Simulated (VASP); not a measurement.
Energy against volume of NbN (rock salt). Method: PBE GGA with D3 dispersion (Becke-Johnson damping), VASP's PBE PAW potentials (set 64) (plane waves; VASP). Numerical set-up: 520 eV cut-off, 14×14×14 Γ-centred mesh, first-order Methfessel-Paxton smearing of 0.10 eV, potentials Nb_sv N.

```
V (Å³/atom)  E (eV/atom)
-----------  -----------
10.199         -10.76179
10.514         -10.77267
10.829         -10.76417
11.145         -10.73921
```

**Question.** Fit these four points and predict the energy of the run at 9.883 Å³/atom.

**Answer.** A cubic in V^(−2/3), the third-order Birch-Murnaghan form, passes through the four points with V0 = 10.52 Å³/atom and B0 = 327 GPa, and gives -10.7278 eV/atom there. The run gave -10.7281 eV/atom, -0.3 meV/atom from the fit; all five points give B0 = 326 GPa.

The compound is NbN in the rock salt structure, the cubic δ form, which competes with hexagonal ones. It was relaxed first.
